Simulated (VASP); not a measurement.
# YSe in VASP: a series of runs, part 2 of 3

VASP 6.6.1.

## 3. Single point, PBEsol (volume scaled by 1.040)

The input, INCAR:

```
ALGO = Normal
EDIFF = 1E-6
ENCUT = 520
GGA = PS
ISIF = 2
ISMEAR = 0
LASPH = T
LCHARG = F
LREAL = F
LWAVE = F
NBANDS = 25
NELM = 60
PREC = Accurate
SIGMA = 0.05
```

The input, KPOINTS:

```
k-points
0
Gamma
  6 6 10
```

The input, POSCAR:

```
YSe
1.0
    5.0082226914      0.0000000000      0.0000000000
    0.0000000000      5.0082226914      0.0000000000
    0.0000000000      0.0000000000      3.5484330333
Y Se
2 2
Direct
    0.5000000000      0.0000000000      0.5000000000
    0.0000000000      0.5000000000      0.5000000000
    0.0000000000      0.0000000000      0.0000000000
    0.5000000000      0.5000000000      0.0000000000
```

Potentials or basis: VASP PAW PBE potentials, release 64 (Y_sv, Se).

The run is started by

```bash
$ cat potpaw_PBE.64/Y_sv/POTCAR potpaw_PBE.64/Se/POTCAR > POTCAR
$ mpirun -np 1 vasp_std > vasp.out
```

OUTCAR:

```text
EDIFF = 1E-6
   ENCUT = 520
   GGA = PS
   ISIF = 2
   ISMEAR = 0
   LASPH = T
   LREAL = F
   NELM = 60
   PREC = Accurate

 ion  position               nearest neighbor table
   1  0.500  0.000  0.500-   3 3.07   4 3.07   3 3.07   4 3.07   4 3.07   4 3.07   3 3.07   3 3.07
                             2 3.54   2 3.54   2 3.54   2 3.54
   2  0.000  0.500  0.500-   3 3.07   4 3.07   3 3.07   4 3.07   3 3.07   3 3.07   4 3.07   4 3.07
                             1 3.54   1 3.54   1 3.54   1 3.54
   3  0.000  0.000  0.000-   1 3.07   2 3.07   1 3.07   2 3.07   2 3.07   2 3.07   1 3.07   1 3.07

   4  0.500  0.500  0.000-   1 3.07   2 3.07   1 3.07   2 3.07   1 3.07   1 3.07   2 3.07   2 3.07

  LATTYP: Found a simple tetragonal cell.
 ALAT       =     5.0082226914
 C/A-ratio  =     0.7085214161

  Lattice vectors:

 A1 = (   5.0082226914,   0.0000000000,   0.0000000000)
 A2 = (   0.0000000000,   5.0082226914,   0.0000000000)
 A3 = (   0.0000000000,   0.0000000000,   3.5484330333)

Analysis of symmetry for initial positions (statically):
=====================================================================
 Subroutine PRICEL returns following result:

  LATTYP: Found a simple tetragonal cell.
 ALAT       =     3.5413482268
 C/A-ratio  =     1.0020005958

  Lattice vectors:

 A1 = (   2.5041113457,  -2.5041113457,   0.0000000000)
 A2 = (   2.5041113457,   2.5041113457,   0.0000000000)
 A3 = (   0.0000000000,   0.0000000000,   3.5484330333)

   2 primitive cells build up your supercell.

 Routine SETGRP: Setting up the symmetry group for a
 simple tetragonal supercell.

 Subroutine GETGRP returns: Found 16 space group operations
 (whereof 16 operations were pure point group operations)
 out of a pool of 16 trial point group operations.

The static configuration has the point symmetry D_4h.

Analysis of symmetry for dynamics (positions and initial velocities):
=====================================================================
 Subroutine PRICEL returns following result:

  LATTYP: Found a simple tetragonal cell.
 ALAT       =     3.5413482268
 C/A-ratio  =     1.0020005958

  Lattice vectors:

 A1 = (   2.5041113457,  -2.5041113457,   0.0000000000)
 A2 = (   2.5041113457,   2.5041113457,   0.0000000000)
 A3 = (   0.0000000000,   0.0000000000,   3.5484330333)

   2 primitive cells build up your supercell.

 Routine SETGRP: Setting up the symmetry group for a
 simple tetragonal supercell.

 Subroutine GETGRP returns: Found 16 space group operations
 (whereof 16 operations were pure point group operations)
 out of a pool of 16 trial point group operations.

The dynamic configuration has the point symmetry D_4h.

 Subroutine INISYM returns: Found 16 space group operations
 (whereof 16 operations are pure point group operations),
 and found     2 'primitive' translations

----------------------------------------------------------------------------------------

                                     Primitive cell

[... 35 lines left out ...]
     0.033278605  0.033278605  0.028181453

  Shift w.r.t. Gamma in fractional coordinates (k-lattice)
     0.000000000  0.000000000  0.000000000

 Subroutine IBZKPT returns following result:
 ===========================================

 Found     60 irreducible k-points:

 Following reciprocal coordinates:
            Coordinates               Weight
  0.000000  0.000000  0.000000      1.000000
  0.166667  0.000000  0.000000      4.000000
  0.333333  0.000000  0.000000      4.000000
  0.500000  0.000000  0.000000      2.000000
  0.166667  0.166667  0.000000      4.000000
  0.333333  0.166667  0.000000      8.000000
[... 16 lines left out ...]
  0.333333  0.000000  0.200000      8.000000
  0.500000  0.000000  0.200000      4.000000
 [... further k-points ...]
   k-points           NKPTS =     60   k-points in BZ     NKDIM =     60   number of bands    NBANDS=     25
   number of dos      NEDOS =    301   number of ions     NIONS =      4
   total plane-waves  NPLWV =  44800
   dimension x,y,z NGX =    40 NGY =   40 NGZ =   28
   dimension x,y,z NGXF=    80 NGYF=   80 NGZF=   56
   ions per type =               2   2
   NGX,Y,Z   is equivalent  to a cutoff of  13.28, 13.28, 13.12 a.u.
   NGXF,Y,Z  is equivalent  to a cutoff of  26.56, 26.56, 26.24 a.u.
 SYSTEM =  unknown system
   PREC   = accura    normal or accurate (medium, high low for compatibility)
   ISTART =      0    job   : 0-new  1-cont  2-samecut
   ICHARG =      2    charge: 1-file 2-atom 10-const
   ISPIN  =      1    spin polarized calculation?
   LNONCOLLINEAR =      F non collinear calculations
   LSORBIT =      F    spin-orbit coupling
   LASPH  =      T    aspherical Exc in radial PAW
   ENCUT  =  520.0 eV  38.22 Ry    6.18 a.u.   9.31  9.31  6.60*2*pi/ulx,y,z
   NELM   =     60;   NELMIN=  2; NELMDL= -5     # of ELM steps
   EDIFF  = 0.1E-05   stopping-criterion for ELM
   LREAL  =      F    real-space projection
   EDIFFG = 0.1E-04   stopping-criterion for IOM
   NSW    =      0    number of steps for IOM
   IBRION =     -1    ionic relax: 0-MD 1-quasi-New 2-CG
   NFREE  =      0    steps in history (QN), initial steepest desc. (CG)
   ISIF   =      2    stress and relaxation
   ISYM   =      2    0-nonsym 1-usesym 2-fastsym
   POTIM  = 0.5000    time-step for ionic-motion
   TEBEG  =    0.0;   TEEND  =   0.0 temperature during run
   PSTRESS=    0.0 pullay stress
   NELECT =      34.0000    total number of electrons
   NUPDOWN=      -1.0000    fix difference up-down
   EMIN   =  10.00;   EMAX   =-10.00  energy-range for DOS
   EFERMI =   0.00;   METHOD = LEGACY
   ISMEAR =     0;   SIGMA  =   0.05  broadening in eV -4-tet -1-fermi 0-gaus
   EFERMI_NEDOS =   21; number of points for ismear=-14 and -15
   IALGO  =     38    algorithm
   IMIX   =      4    mixing-type and parameters
     AMIX     =   0.40;   BMIX     =  1.00
     AMIX_MAG =   1.60;   BMIX_MAG =  1.00
  volume/ion in A,a.u.               =      22.25       150.16
  Fermi-wavevector in a.u.,A,eV,Ry     =   1.187863  2.244736 19.198086  1.411020
  Thomas-Fermi vector in A             =   2.324005
   LORBIT       =      0    0 simple, 1 ext, 2 COOP (PROOUT), +10 PAW based schemes
   GGA     = PS    functional components
   LHFCALC =     F    Hartree Fock is set to
   AEXX    =    0.0000 exact exchange contribution
   IVDW    =     0    specifies the selected vdW correction
   LEPSILON=     F    determine dielectric tensor
   LRPA    =     F    only Hartree local field effects (RPA)
 non-spin polarized calculation
 Gauss-broadening in eV      SIGMA  =   0.05
  energy-cutoff  :      520.00
  volume of cell :       89.00
 maximum number of plane-waves:      2444
 NGX is ok and might be reduce to    40
   NGX = 19   NGY = 19   NGZ = 13

 number of electron      33.9999998 magnetization

 Free energy of the ion-electron system (eV)
  ---------------------------------------------------
  ext. energy  EPLUGINS =         0.00000000
  ---------------------------------------------------
  free energy    TOTEN  =       -27.77175668 eV

  energy without entropy =      -27.76571273  energy(sigma->0) =      -27.76873471

 E-fermi :   5.8435     XC(G=0): -10.7006

 val. band max:        5.8303041397   @ k =   0.3333   0.0000   0.1000
 cond. band min:       5.8558574079   @ k =   0.1667   0.0000   0.2000
 fundamental gap:      0.0255532682
 Fermi energy:         5.8434737879

 k-point     1 :       0.0000    0.0000    0.0000
  band No.  band energies     occupation
      1     -37.1960      2.00000
      2     -37.1408      2.00000
      3     -17.4123      2.00000
      4     -17.4123      2.00000
      5     -17.0951      2.00000
      6     -17.0823      2.00000
[... 661 lines left out ...]
     24       9.5286      0.00000
     25       9.7778      0.00000

 [... further k-points ...]

------------------------ aborting loop because EDIFF is reached ----------------------------------------

  FORCE on cell =-STRESS in cart. coord.  units (eV):
  Direction    XX          YY          ZZ          XY          YZ          ZX
  --------------------------------------------------------------------------------------
  -------------------------------------------------------------------------------------
  Total       -1.7108499     -1.7108499     -1.6922340      0.0000000      0.0000000      0.0000000
  in kB      -30.7977226    -30.7977226    -30.4626100      0.0000000      0.0000000      0.0000000
  external PRESSURE =     -30.6860184 kB  Pullay stress =       0.0000000 kB

 VOLUME and BASIS-vectors are now :
 -----------------------------------------------------------------------------
  energy-cutoff  :      520.00
  volume of cell :       89.00
      direct lattice vectors                 reciprocal lattice vectors
     5.008222691  0.000000000  0.000000000     0.199671632  0.000000000  0.000000000
     0.000000000  5.008222691  0.000000000     0.000000000  0.199671632  0.000000000
     0.000000000  0.000000000  3.548433033     0.000000000  0.000000000  0.281814534

 POSITION                                       TOTAL-FORCE (eV/Angst)
 -----------------------------------------------------------------------------------
      2.50411      0.00000      1.77422         0.000000      0.000000      0.000000
      0.00000      2.50411      1.77422         0.000000      0.000000     -0.000000
      0.00000      0.00000      0.00000         0.000000      0.000000      0.000000
      2.50411      2.50411      0.00000        -0.000000      0.000000      0.000000
 -----------------------------------------------------------------------------------
    total drift:                                0.000000      0.000000     -0.000000

  FREE ENERGIE OF THE ION-ELECTRON SYSTEM (eV)
  ---------------------------------------------------
  free  energy   TOTEN  =       -27.7717566771 eV

  energy  without entropy=      -27.7657127338  energy(sigma->0) =      -27.76873471
```

Run time: 2.4 min. Hardware: 1 thread of Oxide Virtual Turin-like, shared host; peak memory 0.26 GiB.

What came out:

```
Free energy            : -27.7718 eV
Pressure               : -3.1 GPa
Band gap on the k mesh : zero (band 17 reaches 6.84 eV, above the bottom of band 18 at 4.56 eV)
```

Caveat: the cell differs from its parent crystal (volume scaled by 1.040); the PAW data sets were made with another functional, which shifts forces and pressure a little.

## 4. Single point, PBEsol (volume scaled by 0.960)

The input, INCAR:

```
PREC     = Accurate       # precision mode
ENCUT    = 520            # plane-wave cutoff, eV
EDIFF    = 1E-6           # SCF threshold, eV
ISMEAR   = 0              # smearing method
SIGMA    = 0.05           # smearing width, eV
LREAL    = False          # projectors in reciprocal space
LASPH    = True           # aspherical terms in the spheres
NELM     = 60             # most SCF steps
ALGO     = Normal         # electronic algorithm
ISIF     = 2              # what is computed and relaxed
LWAVE    = False          # write WAVECAR
LCHARG   = False          # write CHGCAR
GGA      = PS             # functional
NBANDS   = 25             # bands
```

The input, KPOINTS:

```
regular mesh
0
Gamma
  6 6 10
```

The input, POSCAR:

```
YSe
1.0
    4.8763656443      0.0000000000      0.0000000000
    0.0000000000      4.8763656443      0.0000000000
    0.0000000000      0.0000000000      3.4550094915
Y Se
2 2
Direct
    0.5000000000      0.0000000000      0.5000000000
    0.0000000000      0.5000000000      0.5000000000
    0.0000000000      0.0000000000      0.0000000000
    0.5000000000      0.5000000000      0.0000000000
```

The run is started by

```bash
$ cat potpaw_PBE.64/Y_sv/POTCAR potpaw_PBE.64/Se/POTCAR > POTCAR
$ mpirun -np 1 vasp_std > vasp.out
```

Wall time 2.3 min (1 thread of Oxide Virtual Turin-like, shared host); peak memory 0.24 GiB.

Results (log left out):

| Quantity | Value |
| --- | --- |
| Free energy | -27.7628 eV |
| Pressure | 4.0 GPa |
| Band gap on the k mesh | zero (band 17 reaches 7.54 eV, above the bottom of band 18 at 5.19 eV) |

Levels at points of the mesh, in eV from the Fermi level:
```csv
k point,band 14,band 15,band 16,band 17,band 18,band 19,band 20,band 21
"(0.00, 0.00, 0.00)",-1.98,-1.98,-1.50,-1.49,-1.27,-1.17,1.57,1.57
"(0.50, 0.00, 0.00)",-4.20,-2.28,-2.28,-0.03,-0.03,2.29,2.29,2.31
"(0.50, 0.50, 0.00)",-2.80,-2.77,-2.77,-0.32,-0.32,4.23,4.23,4.56
"(0.00, 0.00, 0.50)",-6.07,-2.78,-2.78,-0.33,3.64,3.67,3.67,4.25
"(0.50, 0.00, 0.50)",-4.83,-3.39,-3.39,0.98,0.98,1.02,1.02,1.96
"(0.50, 0.50, 0.50)",-4.96,-1.27,-1.27,-1.16,-1.16,1.59,1.59,1.59
```

Caveat: the cell differs from its parent crystal (volume scaled by 0.960); the PAW data sets were made with another functional, which shifts forces and pressure a little.

## 5. Single point, PBEsol

This run uses another cell than the first one, of 22.04 Å³/atom, 1.010 times its volume.

The input, INCAR:

```
  PREC = Accurate
  ENCUT = 520
  EDIFF = 1E-6
  ISMEAR = 0
  SIGMA = 0.05
  LREAL = False
  LASPH = True
  NELM = 60
  ALGO = Normal
  ISIF = 2
  LWAVE = False
  LCHARG = False
  GGA = PS
  NBANDS = 25
```

The input, KPOINTS:

```
Automatic mesh
0
Gamma
  6 6 10
```

The input, POSCAR:

```
YSe
1.0
    5.0914686798      0.0000000000      0.0000000000
    0.0000000000      4.9431734755      0.0000000000
    0.0000000000      0.0000000000      3.5023442707
Y Se
2 2
Direct
    0.5000000000      0.0000000000      0.5000000000
    0.0000000000      0.5000000000      0.5000000000
    0.0000000000      0.0000000000      0.0000000000
    0.5000000000      0.5000000000      0.0000000000
```

The run is started by

```bash
$ cat potpaw_PBE.64/Y_sv/POTCAR potpaw_PBE.64/Se/POTCAR > POTCAR
$ mpirun -np 1 vasp_std > vasp.out
```

It took 3.2 min on 1 thread of Oxide Virtual Turin-like, shared host; peak memory 0.32 GiB.

Results (log left out):

- Free energy: -27.7768 eV
- Pressure: -2.3 GPa
- Band gap on the k mesh: zero (band 17 reaches 6.96 eV, above the bottom of band 18 at 4.66 eV)

Stress tensor (GPa, compression positive):
```
-3.51  0.00  0.00
 0.00 -2.24  0.00
 0.00  0.00 -1.04
```

Levels at points of the mesh, in eV from the Fermi level:
| k point | band 13 | band 14 | band 15 | band 16 | band 17 | band 18 | band 19 | band 20 | band 21 | band 22 |
| --- | --- | --- | --- | --- | --- | --- | --- | --- | --- | --- |
| (0.00, 0.00, 0.00) | -2.13 | -2.07 | -1.94 | -1.33 | -1.31 | -1.25 | -1.17 | 1.31 | 1.55 | 1.64 |
| (0.50, 0.00, 0.00) | -4.04 | -4.04 | -2.08 | -2.08 | -0.15 | -0.15 | 2.03 | 2.03 | 2.15 | 2.15 |
| (0.00, 0.50, 0.00) | -4.17 | -4.17 | -2.19 | -2.19 | 0.05 | 0.05 | 1.98 | 1.98 | 2.23 | 2.23 |
| (0.50, 0.50, 0.00) | -2.80 | -2.80 | -2.59 | -2.59 | -0.26 | -0.26 | 3.94 | 3.94 | 4.08 | 4.08 |
| (0.00, 0.00, 0.50) | -5.74 | -5.71 | -2.91 | -2.57 | -0.22 | 3.14 | 3.40 | 3.52 | 3.79 | 4.29 |
| (0.50, 0.00, 0.50) | -4.61 | -4.61 | -3.36 | -3.36 | 0.86 | 0.86 | 0.99 | 0.99 | 1.69 | 1.69 |
| (0.00, 0.50, 0.50) | -4.53 | -4.53 | -3.37 | -3.37 | 0.83 | 0.83 | 1.02 | 1.02 | 1.84 | 1.84 |
| (0.50, 0.50, 0.50) | -4.80 | -4.80 | -1.30 | -1.30 | -1.21 | -1.21 | 1.28 | 1.28 | 1.53 | 1.53 |

Caveat: the PAW data sets were made with another functional, which shifts forces and pressure a little.

(Continued in part 3 of 3.)
